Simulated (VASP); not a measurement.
Computed with modified Becke-Johnson potential (mBJ) with spin-orbit coupling, VASP's PBE PAW potentials (set 64) (plane waves; VASP).

VASP input:

KPOINTS:
```
K-points
0
gamma
 4 4 2
```

**INCAR**
```
SYSTEM = PbI2
PREC = Accurate
ENCUT = 400
EDIFF = 1E-6
NELM = 200
ALGO = Normal
LREAL = .FALSE.
LASPH = .TRUE.
ISMEAR = 0
SIGMA = 0.05
METAGGA = MBJ
LMIXTAU = .TRUE.
LMAXMIX = 4
LWAVE = .FALSE.
LCHARG = .FALSE.
ISIF = 0
LSORBIT = .TRUE.
MAGMOM = 0 0 0 0 0 0 0 0 0
GGA_COMPAT = .FALSE.
```

### POSCAR
```
PbI2
15.3909030
  0.3036566005   0.0000000000   0.0000000000
 -0.1518283002   0.2629743489   0.0000000000
  0.0000000000   0.0000000000   0.4999999879
Pb I
1 2
Cartesian
  0.0000000000   0.0000000000   0.0000000000
  0.1518284521   0.0876580287   0.3792041259
 -0.0000001518   0.1753163203   0.1207958620
```

File KPOINTS_OPT:
```
k-points along high-symmetry lines
7
Line-mode
Reciprocal
  0.000000   0.000000   0.000000 ! GAMMA
  0.500000   0.000000   0.000000 ! M

  0.500000   0.000000   0.000000 ! M
  0.333333   0.333333   0.000000 ! K

  0.333333   0.333333   0.000000 ! K
  0.000000   0.000000   0.000000 ! GAMMA

  0.000000   0.000000   0.000000 ! GAMMA
  0.000000   0.000000   0.500000 ! A

  0.000000   0.000000   0.500000 ! A
  0.500000   0.000000   0.500000 ! L

  0.500000   0.000000   0.500000 ! L
  0.333333   0.333333   0.500000 ! H

  0.333333   0.333333   0.500000 ! H
  0.000000   0.000000   0.500000 ! A

  0.500000   0.000000   0.500000 ! L
  0.500000   0.000000   0.000000 ! M

  0.333333   0.333333   0.500000 ! H
  0.333333   0.333333   0.000000 ! K
```

POTCAR, in this order: Pb_d I (PBE.64 set). Program: vasp_ncl. Read from the step before: WAVECAR.

The run wrote:

File OSZICAR:
```
       N       E                     dE             d eps       ncg     rms          rms(c)
DAV:   1     0.182892952742E+04    0.18289E+04   -0.17151E+00   716   0.115E+01    0.154E+00
DAV:   2     0.182887912742E+04   -0.50400E-01   -0.15626E+00   652   0.796E+00    0.694E+00
DAV:   3     0.182886760277E+04   -0.11525E-01   -0.62250E-02   824   0.178E+00    0.711E+00
DAV:   4     0.182883632962E+04   -0.31273E-01   -0.43055E-03   660   0.572E-01    0.733E+00
DAV:   5     0.182886612475E+04    0.29795E-01   -0.82828E-03   592   0.491E-01    0.701E+00
DAV:   6     0.182908749585E+04    0.22137E+00   -0.23491E-02   576   0.120E+00    0.623E+00
DAV:   7     0.182910916340E+04    0.21668E-01   -0.43280E-01   584   0.255E+00    0.593E+00
DAV:   8     0.182995371418E+04    0.84455E+00   -0.22278E-01   592   0.399E+00    0.728E+00
DAV:   9     0.183009672738E+04    0.14301E+00   -0.19848E-01   584   0.237E+00    0.535E+00
DAV:  10     0.183021180273E+04    0.11508E+00   -0.26751E-02   676   0.102E+00    0.560E+00
DAV:  11     0.183011759381E+04   -0.94209E-01   -0.76062E-03   608   0.816E-01    0.433E+00
DAV:  12     0.183042746380E+04    0.30987E+00   -0.16010E-02   596   0.117E+00    0.424E+00
DAV:  13     0.183047211712E+04    0.44653E-01   -0.97191E-03   612   0.792E-01    0.379E+00
DAV:  14     0.183047316171E+04    0.10446E-02   -0.83349E-04   840   0.197E-01    0.361E+00
DAV:  15     0.183048628495E+04    0.13123E-01   -0.79885E-05   612   0.994E-02    0.370E+00
DAV:  16     0.183046493619E+04   -0.21349E-01   -0.20798E-04   584   0.151E-01    0.344E+00
DAV:  17     0.183027327804E+04   -0.19166E+00   -0.11883E-02   600   0.923E-01    0.847E-01
DAV:  18     0.183015961085E+04   -0.11367E+00   -0.69602E-03   596   0.563E-01    0.534E-01
DAV:  19     0.183007384535E+04   -0.85766E-01   -0.36042E-03   696   0.500E-01    0.927E-01
DAV:  20     0.183005245940E+04   -0.21386E-01   -0.14817E-03   608   0.246E-01    0.111E+00
DAV:  21     0.182999789844E+04   -0.54561E-01   -0.15804E-03   592   0.389E-01    0.147E+00
DAV:  22     0.182998618934E+04   -0.11709E-01   -0.52351E-04   712   0.143E-01    0.164E+00
DAV:  23     0.183000523188E+04    0.19043E-01   -0.13785E-04   624   0.100E-01    0.152E+00
DAV:  24     0.183000877023E+04    0.35384E-02   -0.52622E-05   544   0.483E-02    0.160E+00
DAV:  25     0.183001498358E+04    0.62134E-02   -0.28826E-05   532   0.417E-02    0.158E+00
DAV:  26     0.183002298503E+04    0.80015E-02   -0.38384E-05   536   0.433E-02    0.140E+00
DAV:  27     0.183007919791E+04    0.56213E-01   -0.37065E-04   592   0.197E-01    0.679E-01
DAV:  28     0.183010805140E+04    0.28853E-01   -0.33892E-04   704   0.122E-01    0.440E-01
DAV:  29     0.183012567923E+04    0.17628E-01   -0.69978E-05   668   0.617E-02    0.239E-01
DAV:  30     0.183013499479E+04    0.93156E-02   -0.41302E-05   608   0.454E-02    0.295E-02
DAV:  31     0.183013833512E+04    0.33403E-02   -0.10573E-05   536   0.276E-02    0.418E-02
DAV:  32     0.183013728221E+04   -0.10529E-02   -0.49974E-06   528   0.187E-02    0.272E-02
DAV:  33     0.183013630448E+04   -0.97774E-03   -0.33792E-06   524   0.152E-02    0.146E-02
DAV:  34     0.183013437971E+04   -0.19248E-02   -0.12765E-06   480   0.895E-03    0.117E-02
DAV:  35     0.183013435228E+04   -0.27426E-04   -0.71488E-07   328   0.819E-03    0.364E-03
DAV:  36     0.183013418339E+04   -0.16889E-03   -0.18447E-07   308   0.433E-03    0.235E-03
DAV:  37     0.183013437697E+04    0.19358E-03   -0.13900E-07   304   0.350E-03    0.276E-03
DAV:  38     0.183013428133E+04   -0.95640E-04   -0.50673E-08   300   0.253E-03    0.253E-03
DAV:  39     0.183013404131E+04   -0.24002E-03   -0.45136E-08   300   0.186E-03    0.112E-03
DAV:  40     0.183013393930E+04   -0.10201E-03   -0.20247E-08   300   0.158E-03    0.394E-04
DAV:  41     0.183013388792E+04   -0.51377E-04   -0.11417E-08   300   0.110E-03    0.107E-04
DAV:  42     0.183013386953E+04   -0.18389E-04   -0.48717E-09   300   0.837E-04    0.934E-05
DAV:  43     0.183013386833E+04   -0.11974E-05   -0.27090E-09   300   0.525E-04    0.121E-04
DAV:  44     0.183013386533E+04   -0.29988E-05   -0.13281E-09   300   0.445E-04    0.631E-05
DAV:  45     0.183013387325E+04    0.79184E-05   -0.68574E-10   300   0.260E-04    0.737E-05
DAV:  46     0.183013386773E+04   -0.55243E-05   -0.31029E-10   300   0.225E-04    0.351E-05
DAV:  47     0.183013387361E+04    0.58846E-05   -0.16708E-10   300   0.140E-04    0.423E-05
DAV:  48     0.183013386994E+04   -0.36702E-05   -0.86378E-11   300   0.118E-04    0.279E-05
DAV:  49     0.183013387034E+04    0.39635E-06   -0.36301E-11   300   0.696E-05
   1 F= 0.18301339E+04 E0= 0.18301339E+04  d E =-.155312E-17  mag=     0.0000     0.0000     0.0000
       N       E                     dE             ncg
       N       E                     dE             ncg
       N       E                     dE             ncg
       N       E                     dE             ncg
       N       E                     dE             ncg
       N       E                     dE             ncg
       N       E                     dE             ncg
       N       E                     dE             ncg
```

OUTCAR:
```
------------------------ aborting loop because EDIFF is reached ----------------------------------------
  volume of cell :      145.57
      direct lattice vectors                 reciprocal lattice vectors
     4.673549283  0.000000000  0.000000000     0.213970141  0.123535710  0.000000000
    -2.336774641  4.047412696  0.000000000     0.000000000  0.247071419  0.000000000
     0.000000000  0.000000000  7.695451314     0.000000000  0.000000000  0.129946894
  FREE ENERGIE OF THE ION-ELECTRON SYSTEM (eV)
  ---------------------------------------------------
  free  energy   TOTEN  =      1830.1338703382 eV

  energy  without entropy=     1830.1338703382  energy(sigma->0) =     1830.13387034

     CMBJ =    1.0000

     CMBJA=   -0.0120

     CMBJB=    1.0230

     CMBJE=    0.5000

    CMBJ =    1.2696

 Ion:    1  E_soc:     -0.7218194

 Ion:    2  E_soc:     -0.2552022

 Ion:    3  E_soc:     -0.2552022
```
(Selected blocks of OUTCAR.)

OUTCAR:
```
 val. band max:        1.4358383852   @ k =   0.0000   0.0000   0.5000

 cond. band min:       3.8684924690   @ k =   0.0000   0.0000   0.5000


 Fermi energy:         1.7272696967

 k-point     1 :       0.0000    0.0000    0.0000
  band No.  band energies     occupation
      1     -16.4130      1.00000
      2     -16.4130      1.00000
      3     -16.4086      1.00000
      4     -16.4086      1.00000
      5     -13.8338      1.00000
      6     -13.8338      1.00000
      7     -13.8274      1.00000
      8     -13.8274      1.00000
      9     -13.8091      1.00000
     10     -13.8091      1.00000
     11     -10.1751      1.00000
     12     -10.1751      1.00000
     13      -9.6940      1.00000
     14      -9.6940      1.00000
     15      -4.7405      1.00000
     16      -4.7405      1.00000
     17      -0.1658      1.00000
     18      -0.1658      1.00000
     19       0.1043      1.00000
     20       0.1043      1.00000
     21       0.8382      1.00000
     22       0.8382      1.00000
     23       0.9529      1.00000
     24       0.9529      1.00000
     25       0.9645      1.00000
     26       0.9645      1.00000
     27       1.0482      1.00000
     28       1.0482      1.00000
     29       3.9171      0.00000
     30       3.9171      0.00000
     31       5.3229      0.00000
     32       5.3229      0.00000
     33       5.8099      0.00000
     34       5.8099      0.00000
     35       8.9120      0.00000
     36       8.9120      0.00000

 k-point     2 :       0.2500    0.0000    0.0000
  band No.  band energies     occupation
      1     -16.4143      1.00000
      2     -16.4143      1.00000
      3     -16.4078      1.00000
      4     -16.4078      1.00000
      5     -13.8411      1.00000
      6     -13.8411      1.00000
      7     -13.8291      1.00000
      8     -13.8291      1.00000
      9     -13.8058      1.00000
     10     -13.8058      1.00000
     11      -9.9768      1.00000
     12      -9.9768      1.00000
...
```

mBJ is a potential without an energy functional, so only the levels count. The path is coarsely sampled, so an indirect gap can come out somewhat too large.

The structure comes from a computed database's PbI2 entry (P-3m1); how it stands against other phases isn't given here. It was relaxed first, which changed the volume by +9 %. The cell's shape comes from a PBE relaxation.
